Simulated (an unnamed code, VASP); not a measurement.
# InSbCl2 (honeycomb InSb sheet capped with Cl on both sides) in two plane-wave programs

Wanted: the spread between two codes on one cell, functional and k mesh. Of the first pair: The structure shown is the start of the unnamed-code relaxation below; VASP solves that cell, so the two are compared at the walk's first step.

Program: the unnamed code. Level of theory: plane waves, with VASP 6.6.1 beside it; PBE. Results are calculated unless marked as measured.

## 1. Set-up

The cell holds 4 atoms: 1 In, 1 Sb and 2 Cl. Its edges and angles: a = 4.993 Å, b = 4.993 Å, c = 18.450 Å, α = 90.0°, β = 90.0°, γ = 120.0°. As first built, before any earlier steps moved the atoms or strained the cell (in the runner's words): own sheet built from covalent radii; start for a relaxation. Vacuum lies along c.

Structure file:

```cif
data_structure
_symmetry_space_group_name_H-M 'P 1'
_symmetry_Int_Tables_number 1
_cell_length_a 4.9926
_cell_length_b 4.9926
_cell_length_c 18.4500
_cell_angle_alpha 90.000
_cell_angle_beta 90.000
_cell_angle_gamma 120.000
_cell_volume 398.27
loop_
_atom_site_label
_atom_site_type_symbol
_atom_site_fract_x
_atom_site_fract_y
_atom_site_fract_z
_atom_site_occupancy
In1 In 0.33333 0.66667 0.51585 1
Sb2 Sb 0.66667 0.33333 0.48333 1
Cl3 Cl 0.33333 0.66667 0.64810 1
Cl4 Cl 0.66667 0.33333 0.35271 1
```

## 2. The unnamed code: relaxation, PBE

The unnamed code runs on its PAW soft_1 files.

The two programs are compared at the cell with which this relaxation starts, whose forces are those of its first step.

input.yaml reads:

```yaml
crystal:
  lattice:
    - [4.99256, 0.0, 0.0]
    - [-2.49628, 4.323683, 0.0]
    - [0.0, 0.0, 18.45]
  atoms:
    - { symbol: In, position: [0.33333333, 0.66666667, 0.51585366] }
    - { symbol: Sb, position: [0.66666667, 0.33333333, 0.48333333] }
    - { symbol: Cl, position: [0.33333333, 0.66666667, 0.64810298] }
    - { symbol: Cl, position: [0.66666667, 0.33333333, 0.35271003] }
kpoints:
  mp_grid: { grid: [4, 4, 1] }
scf:
  occupations: { method: fermi_dirac, width: 0.05 }
  max_iter: 100
  lower_state_search: "off"
hamiltonian:
  xc: pbe
  pseudopotentials: { kind: paw, paw: { folder: soft_1 } }
relax:
  adjacent_minimum: "off"
  f_tol: 0.05
  max_steps: 40
  cell: { fix: [c, alpha, beta] }
```

On the command line:

```bash
$ dft run input.yaml --threads 4 --pin off --max-ram 10240MiB --backend cpu --events-out ev --progress --plain --runs-dir out
```

Numbers of over 12 decimals in the logs are rounded to 6 here.

Log:

```text
Engine: dft, aarch64-unknown-linux-gnu
Pseudopotentials: kind: paw
Pseudopotential: In, paw, valence charge 13, recommended cutoff 420 eV (normal), soft_1/In.paw
Pseudopotential: Sb, paw, valence charge 15, recommended cutoff 420 eV (normal), soft_1/Sb.paw
Pseudopotential: Cl, paw, valence charge 7, recommended cutoff 420 eV (normal), soft_1/Cl.paw
Functional definition: PBE
  parameter kappa = 0.804
  parameter beta = 0.066725
  exchange = pbe_x(kappa = kappa, mu = beta*pi^2/3)
  correlation = pbe_c(beta = beta)
Crystal: 4 atoms, lattice volume = 398.266 Å³
Basis set: ecut = 420 eV, 7759 PW (Γ), exchange–correlation on 72×72×250 points (8 copies of the dense FFT grid, shifted against one another)
Bands: 26, of which v1, the nominal top of the filled ones, is band 21 counted from 1 (20 counted from 0)
Symmetry: 6 space group operations
Space group: P3m1 (ITA 156), of the structure as read, at distance tolerance 7.4e-5 Å
k-points: 4 of 16 (time reversal used)
Non-local potential: In, projectors of the file, l = 0: 2, l = 1: 2, l = 2: 2, l = 3: 1
Non-local potential: Sb, projectors of the file, l = 0: 2, l = 1: 2, l = 2: 2, l = 3: 1
Non-local potential: Cl, projectors of the file, l = 0: 2, l = 1: 2, l = 2: 1
PAW form: soft (Blöchl's): semilocal exchange-correlation on the pseudo side does not see the compensation charge
PAW one-centre angular grid: In, 590 points (default); XC on 64 Gauss nodes
PAW one-centre angular grid: Sb, 590 points (default); XC on 64 Gauss nodes
PAW one-centre angular grid: Cl, 110 points (default); XC on 64 Gauss nodes
Initial density: superposition of atomic densities (neutral atoms: chi_scale 0, normalization atom)
Initial wavefunctions: pseudopotential atomic-orbital guess
Functional: x = pbe(κ = 0.804, μ = 0.219515), c = pbe(β = 0.066725)
SCF iter   1: F=—  HF=-14244.484627 eV  |F-HF|=—  |Δ(HF+E_count)|=         —  Δρ=1.74e-2  dr2=3.21e0  ethr=3.10e-3  ⟨swp⟩=8.2  Hψ=582  notcnv=0
preconditioner: auto → LDOS  [insulator: Δε(μ)=1.578 eV  Ē_g=12.117 eV  σ=0.050 eV  W_gap=0.60  n_scr=52 (ndim 8)  ℏωp=10.5 eV  f_vac=0.606  D(μ)=1.60/eV (n_scr^D=4)  ε∞_Penn≈1.8  β→1.0]
SCF iter   2: F=—  HF=-14244.065615 eV  |F-HF|=—  |Δ(HF+E_count)|=   4.19e-1  Δρ=1.62e-2  dr2=2.59e0  ethr=3.10e-3  ⟨swp⟩=4.8  Hψ=276  notcnv=0  defer=3
SCF iter   3: F=—  HF=-14243.585266 eV  |F-HF|=—  |Δ(HF+E_count)|=   4.80e-1  Δρ=2.69e-3  dr2=7.61e-2  ethr=3.10e-3  ⟨swp⟩=3.5  Hψ=214  notcnv=0  defer=1
SCF iter   4: F=—  HF=-14243.575336 eV  |F-HF|=—  |Δ(HF+E_count)|=   9.93e-3  Δρ=8.96e-4  dr2=5.89e-3  ethr=1.81e-4  ⟨swp⟩=3.2  Hψ=190  notcnv=0  defer=3
SCF iter   5: F=—  HF=-14243.574167 eV  |F-HF|=—  |Δ(HF+E_count)|=   1.17e-3  Δρ=2.43e-4  dr2=3.38e-4  ethr=1.40e-5  ⟨swp⟩=2.2  Hψ=165  notcnv=0  defer=3
SCF iter   6: F=—  HF=-14243.574162 eV  |F-HF|=—  |Δ(HF+E_count)|=   4.35e-6  Δρ=7.61e-5  dr2=5.12e-5  ethr=8.04e-7  ⟨swp⟩=2.0  Hψ=162  notcnv=0  defer=3
SCF iter   7: F=—  HF=-14243.574072 eV  |F-HF|=—  |Δ(HF+E_count)|=   9.05e-5  Δρ=2.10e-5  dr2=2.61e-6  ethr=1.22e-7  ⟨swp⟩=2.0  Hψ=163  notcnv=0  defer=3
SCF iter   8: F=—  HF=-14243.574073 eV  |F-HF|=—  |Δ(HF+E_count)|=   1.02e-6  Δρ=6.27e-6  dr2=3.53e-7  ethr=6.22e-9  ⟨swp⟩=2.0  Hψ=161  notcnv=0  defer=3
SCF iter   9: F=-14243.574073 eV  HF=-14243.574073 eV  |F-HF|=1.04e-8  |Δ(HF+E_count)|=   1.42e-7  Δρ=1.89e-6  dr2=1.99e-8  ethr=2.38e-10  ⟨swp⟩=5.0  Hψ=440  notcnv=0
SCF 1 converged in 9 iterations: F = -14243.574073 eV  dr2 = 1.99e-8
  greatest PAW one-centre occupation: 0.996 electrons in one spin orbital (limit 2), on the Sb atom at site 1 (counted from 0), in its partial waves of l = 2
relax step   1: F+E_penalty+E_count = -14243.57407295 eV  Δ(F+E_penalty+E_count) = +0.000e0 eV  max|allowed force component| = 6.562e-1 eV/Å  Δτ_max = 0.0000 Å  P = -0.402 GPa  Ω = 398.266 Å³  fix = [c, alpha, beta]  reactions: c -0.968 GPa  (9 SCF iters, dr2 threshold 1.00e-7 eV, accepted)
[...]
relax step   4: F+E_penalty+E_count = -14243.61283002 eV  Δ(F+E_penalty+E_count) = -3.511e-3 eV  max|allowed force component| = 3.526e-2 eV/Å  Δτ_max = 0.0240 Å  P = -0.078 GPa  Ω = 389.464 Å³  energy of the carried Pulay correction = +2.196e-4 eV  fix = [c, alpha, beta]  reactions: c -0.050 GPa  (5 SCF iters, dr2 threshold 4.00e-7 eV, accepted)
[...]
relax step   5: F+E_penalty+E_count = -14243.61477874 eV  Δ(F+E_penalty+E_count) = -1.949e-3 eV  max|allowed force component| = 2.680e-2 eV/Å  Δτ_max = 0.0131 Å  P = -0.056 GPa  Ω = 385.335 Å³  energy of the carried Pulay correction = +3.247e-4 eV  fix = [c, alpha, beta]  reactions: c -0.060 GPa  (7 SCF iters, dr2 threshold 2.14e-8 eV, accepted)
[...]
relax step   6: F+E_penalty+E_count = -14243.61544511 eV  Δ(F+E_penalty+E_count) = -6.664e-4 eV  max|allowed force component| = 7.461e-3 eV/Å  Δτ_max = 0.0041 Å  P = -0.007 GPa  Ω = 381.916 Å³  energy of the carried Pulay correction = +4.129e-4 eV  fix = [c, alpha, beta]  reactions: c -0.019 GPa  (6 SCF iters, dr2 threshold 7.46e-9 eV, accepted)
[...]
relax step   7: F+E_penalty+E_count = -14243.61506034 eV  Δ(F+E_penalty+E_count) = +3.848e-4 eV  max|allowed force component| = 7.429e-3 eV/Å  Δτ_max = 0.0000 Å  P = -0.008 GPa  Ω = 381.916 Å³  fix = [c, alpha, beta]  reactions: c -0.019 GPa  stress off target by 1.95e-3 GPa on what of the cell is left free  SCF on the basis re-selected at this cell (its energy is not comparable with the rows above)  (6 SCF iters)
basis re-selected at this cell: Δ(F+E_penalty+E_count) = +3.848e-4 eV, ΔP = -0.000 GPa vs the last step (what re-selecting the basis moved, of the pressure what is left beyond the Pulay correction that the steps carried, after the strain that the cell walked since its last selection, with what the two solves' SCF thresholds leave and, on support functions, any second-order correction that the steps lacked; it is no m [...]
SCF converged after 6 iterations
Free energy (F): -14243.615060 eV
Harris-Foulkes:  -14243.615060 eV  (|F-HF|=4.55e-11)
Internal energy: -14243.606915 eV  (E = F + TS)
E sigma→0 (E₀):  -14243.610988 eV
Entropy (-TS):   -0.008146 eV (-2.036 meV/atom)
Fermi energy:    -2.937355 eV
--- Per-component energies (eV) ---
  E_band       = -667.937622
  E_kinetic    = 683.452917
  E_local      = -15457.505585  (includes V_loc(G=0)·N_el)
  E_nonlocal   = 780.115468
  E_hartree    = 7188.668378
  E_xc         = -453.922205
  E_vxc        = -409.269061  (∫ρ·V_xc dr)
  E_paw        = -10072.504902  (= ΣΔE_a)
  E_vpaw       = -642.068479  (= ΣTr[D̂ρ^β])
  E_aug_tail   = 0.000499  (compensation charges beyond the density's cutoff)
  E_ewald      = 3088.088516
  E_smearing   = -0.008146  (= −TS)
  E_closure    = -0.000000  (closes the sum)
  Σ components = -14243.615060   (vs F -14243.615060, Δ=0.00e0)
--- Forces (eV/Å), atoms counted from 1 ---
  atom   1  In     0.00000000    -0.00000000     0.00038809
  atom   2  Sb     0.00000000     0.00000000    -0.00020775
  atom   3  Cl     0.00000000    -0.00000000    -0.00742911
  atom   4  Cl    -0.00000000    -0.00000000     0.00724958
  max |Σ_I F_I| component: 8.09e-7 eV/Å
--- Stress (GPa, compression-positive) ---
       -0.001955       0.000000      -0.000000
        0.000000      -0.001955      -0.000000
       -0.000000      -0.000000      -0.019319
  P = ⅓ Tr σ = -0.0077 GPa (-0.077 kbar)
--- Relaxed structure (6 steps of the walk, 6 accepted, 1 SCFs on fresh bases) ---
  F+E_penalty+E_count = -14243.61506034 eV   max|allowed force component| = 7.429e-3 eV/Å   (the final SCF, on the basis selected at the relaxed cell)
  cell:  # Å, volume = 381.9164 Å³
    - [4.889007, 0.0, 0]
    - [-2.444503, 4.234004, 0]
    - [0, 0, 18.45]
  atoms:
    - { symbol: In, position: [0.333333, 0.666667, 0.519736] }
    - { symbol: Sb, position: [0.666667, 0.333333, 0.480281] }
    - { symbol: Cl, position: [0.333333, 0.666667, 0.648173] }
    - { symbol: Cl, position: [0.666667, 0.333333, 0.351810] }
```

The job ended after 6.9 s (4 threads of Arm Neoverse V2, shared host; peak memory 0.59 GiB).

## 3. VASP: single point, PBE, start cell, pair 1

The same cell, functional, mesh and smearing now go to VASP, with its own data sets.

Lines of VASP's logs that name or quote its potential files are left out.

INCAR reads:

```
SYSTEM = InSbCl2
PREC = Accurate
ENCUT = 400
EDIFF = 1E-06
NELM = 120
ISMEAR = -1
SIGMA = 0.05
LREAL = .FALSE.
ALGO = Normal
GGA = PE
NBANDS = 22
LORBIT = 11
LWAVE = .FALSE.
LCHARG = .FALSE.
ISIF = 2
LASPH = .TRUE.
GGA_COMPAT = .FALSE.
EFERMI = MIDGAP
```

POSCAR reads:

```
InSbCl2
1.0
    4.9925600000      0.0000000000      0.0000000000
   -2.4962800000      4.3236830000      0.0000000000
    0.0000000000      0.0000000000     18.4500000000
In Sb Cl
1 1 2
Direct
    0.3333334104      0.6666668209      0.5158536585
    0.6666667052      0.3333334104      0.4833333333
    0.3333334104      0.6666668209      0.6481029810
    0.6666667052      0.3333334104      0.3527100271
```

KPOINTS reads:

```
Automatic mesh
0
Gamma
4 4 1
0 0 0
```

PAW data sets: In_d, Sb and Cl (PBE family, release 64).

On the command line:

```bash
$ mpirun -np 1 vasp_std
```

Log:

```text
[banner, memory and clock lines left out]
running    1 mpi-ranks, on    1 nodes
 distrk:  each k-point on    1 cores,    1 groups
 distr:  one band on    1 cores,    1 groups

 POSCAR found type information on POSCAR InSbCl
 POSCAR found :  3 types and       4 ions
 LDA part: xc-table for (Slater+PW92), standard interpolation
 POSCAR, INCAR and KPOINTS ok, starting setup
 FFT: planning ... GRIDC
 FFT: planning ... GRID_SOFT
 FFT: planning ... GRID
 WAVECAR not read
 entering main loop
       N       E                     dE             d eps       ncg     rms          rms(c)
DAV:   1     0.235021360765E+03    0.23502E+03   -0.10446E+04   200   0.895E+02
DAV:   2     0.199289895825E+02   -0.21509E+03   -0.20915E+03   242   0.234E+02
DAV:   3    -0.120476893651E+02   -0.31977E+02   -0.31460E+02   206   0.973E+01
DAV:   4    -0.133202709628E+02   -0.12726E+01   -0.12685E+01   232   0.292E+01
DAV:   5    -0.133598370528E+02   -0.39566E-01   -0.39537E-01   228   0.433E+00    0.660E+00
DAV:   6    -0.125620009481E+02    0.79784E+00   -0.10667E+00   282   0.113E+01    0.461E+00
DAV:   7    -0.124604320507E+02    0.10157E+00   -0.55177E-01   250   0.860E+00    0.181E+00
DAV:   8    -0.124578994271E+02    0.25326E-02   -0.14033E-01   262   0.331E+00    0.616E-01
DAV:   9    -0.124562698468E+02    0.16296E-02   -0.12872E-02   256   0.922E-01    0.337E-01
DAV:  10    -0.124562891546E+02   -0.19308E-04   -0.45304E-03   250   0.796E-01    0.175E-01
DAV:  11    -0.124584416643E+02   -0.21525E-02   -0.28971E-03   244   0.345E-01    0.788E-02
DAV:  12    -0.124594481282E+02   -0.10065E-02   -0.28931E-04   244   0.139E-01    0.337E-02
DAV:  13    -0.124602987240E+02   -0.85060E-03   -0.27112E-04   222   0.129E-01    0.154E-02
DAV:  14    -0.124608714786E+02   -0.57275E-03   -0.18440E-04   200   0.624E-02    0.141E-02
DAV:  15    -0.124609634524E+02   -0.91974E-04   -0.14489E-05   250   0.183E-02    0.119E-02
DAV:  16    -0.124610349209E+02   -0.71468E-04   -0.40430E-06   162   0.891E-03    0.738E-03
DAV:  17    -0.124611580089E+02   -0.12309E-03   -0.28497E-05   178   0.193E-02    0.505E-03
DAV:  18    -0.124611649173E+02   -0.69084E-05   -0.12107E-06   186   0.659E-03    0.362E-03
DAV:  19    -0.124611720836E+02   -0.71663E-05   -0.12330E-06   168   0.492E-03    0.634E-03
DAV:  20    -0.124611753080E+02   -0.32244E-05   -0.86396E-07   166   0.371E-03    0.603E-03
DAV:  21    -0.124611756996E+02   -0.39160E-06   -0.19916E-07   154   0.249E-03
   1 F= -.12461176E+02 E0= -.12455222E+02  d E =-.119083E-01
```

Parts of OUTCAR (step 3):

```text
ion  position               nearest neighbor table
   1  0.333  0.667  0.516-   3 2.44   2 2.94   2 2.94   2 2.94
   2  0.667  0.333  0.483-   4 2.41   1 2.94   1 2.94   1 2.94
   3  0.333  0.667  0.648-   1 2.44
   4  0.667  0.333  0.353-   2 2.41

  LATTYP: Found a hexagonal cell.
 ALAT       =     4.9925600000
 C/A-ratio  =     3.6954989024

 Subroutine GETGRP returns: Found  6 space group operations
 (whereof  6 operations were pure point group operations)

The static configuration has the point symmetry C_3v.

 Found      4 irreducible k-points:

   k-points           NKPTS =      4   k-points in BZ     NKDIM =      4   number of bands    NBANDS=     22

   dimension x,y,z NGX =    36 NGY =   36 NGZ =  120
   dimension x,y,z NGXF=    72 NGYF=   72 NGZF=  240

   ENCUT  =  400.0 eV  29.40 Ry    5.42 a.u.   8.14  8.14 30.09*2*pi/ulx,y,z

   NELECT =      32.0000    total number of electrons

 k-points in reciprocal lattice and weights: Automatic mesh
   0.00000000  0.00000000  0.00000000       0.062
   0.25000000  0.00000000  0.00000000       0.375
   0.50000000  0.00000000  0.00000000       0.188
   0.25000000  0.25000000  0.00000000       0.375

 average (electrostatic) potential at core
       1-104.6145       2 -96.5398       3 -97.8112       4 -98.9240

 E-fermi :  -3.9194

 k-point     1 :       0.0000    0.0000    0.0000
  band No.  band energies     occupation
    ...
     13      -5.0669      2.00000
     14      -5.0669      2.00000
     15      -3.9961      1.64474
     16      -3.9386      1.18967
     17      -3.9386      1.18962
     18      -1.8352      0.00000
     19      -0.0589      0.00000
     20      -0.0589      0.00000
     21       1.5877      0.00000
     22       2.1756      0.00000

 k-point     2 :       0.2500    0.0000    0.0000
  band No.  band energies     occupation
    ...
     12      -6.3372      2.00000
     13      -5.3639      2.00000
     14      -5.1749      2.00000
     15      -4.9672      2.00000
     16      -4.2307      1.99605
     17      -2.3258      0.00000
     18      -1.5682      0.00000
     19       0.3079      0.00000
     20       1.1656      0.00000
     21       1.5504      0.00000
    ...

 k-point     3 :       0.5000    0.0000    0.0000
  band No.  band energies     occupation
    ...
     12      -6.4566      2.00000
     13      -5.4807      2.00000
     14      -5.2847      2.00000
     15      -5.1455      2.00000
     16      -4.4105      1.99989
     17      -2.2689      0.00000
     18      -1.2399      0.00000
     19       0.7519      0.00000
     20       2.5830      0.00000
     21       2.6536      0.00000
    ...

  Total       -0.3605681     -0.3605680     -2.5066492      0.0000000      0.0000000      0.0000000
  in kB       -1.4505222     -1.4505217    -10.0839490      0.0000000      0.0000000      0.0000000
  external PRESSURE =      -4.3283310 kB  Pullay stress =       0.0000000 kB

  energy-cutoff  :      400.00
  volume of cell :      398.27
      direct lattice vectors                 reciprocal lattice vectors
     4.992560000  0.000000000  0.000000000     0.200298043  0.115642150  0.000000000
    -2.496280000  4.323683000  0.000000000     0.000000000  0.231284301  0.000000000
     0.000000000  0.000000000 18.450000000     0.000000000  0.000000000  0.054200542

 POSITION                                       TOTAL-FORCE (eV/Angst)
 -----------------------------------------------------------------------------------
     -0.00000      2.88246      9.51750        -0.000000      0.000000      0.661261
      2.49628      1.44123      8.91750         0.000000      0.000000     -0.482503
     -0.00000      2.88246     11.95750         0.000000     -0.000000     -0.600934
      2.49628      1.44123      6.50750        -0.000000     -0.000000      0.422176
 -----------------------------------------------------------------------------------
    total drift:                               -0.000000     -0.001470     -0.001301

  FREE ENERGIE OF THE ION-ELECTRON SYSTEM (eV)
  ---------------------------------------------------
  free  energy   TOTEN  =       -12.4611756996 eV

  energy  without entropy=      -12.4492674171  energy(sigma->0) =      -12.45522156

 total charge
# of ion       s       p       d       tot
------------------------------------------
    1        0.875   0.585   9.877  11.338
    2        1.183   1.148   0.034   2.365
    3        1.605   3.469   0.000   5.074
    4        1.609   3.461   0.000   5.070
--------------------------------------------------
tot          5.273   8.663   9.911  23.847

[... 1 further part left out ...]
```

## 4. Comparison

Known differences besides the potentials themselves: the data sets hold 42 valence electrons in the unnamed code (on its PAW soft_1 files) and 32 in VASP; the cutoff is 420 eV in the unnamed code and 400 eV in VASP. Total energies have different zeros and are not compared.

Forces (eV/Å; atoms numbered as in POSCAR):

```csv
atom,"unnamed code x, y, z","VASP x, y, z"
In1,"0.000, 0.000, 0.656","0.000, 0.000, 0.661"
Sb2,"0.000, 0.000, -0.469","0.000, 0.000, -0.483"
Cl3,"0.000, 0.000, -0.595","0.000, 0.000, -0.601"
Cl4,"0.000, 0.000, 0.408","0.000, 0.000, 0.422"
```

The forces differ by 6.1 meV/Å r.m.s., which is 1.9 % of the r.m.s. force of 0.317 eV/Å (both taken over all components). Where the cell holds vacuum, a pressure given here is an average over it and none of the material.

## 5. The unnamed code: relaxation, PBE

This run makes the geometry at which the two programs are then compared.

The structure compared here is the end of the unnamed-code relaxation.

This is the run of step 2 again, met here at its other cell.

(Continued in part 2 of 2.)

[Lines on the potential files, build, host, timing and source positions are cut from VASP's logs without a mark.]

[Logs are printed without paths, hosts, clocks, repeated set-up lines and the standing remarks that a program may print on its own settings, such as how far it seeks lower states.]

[Hosts, paths, dates, database ids (printed as entryN), source tags and the programs' standing remarks are cut or masked in the printed files.]

[VASP runs that did not converge can be left out without a line of their own.]
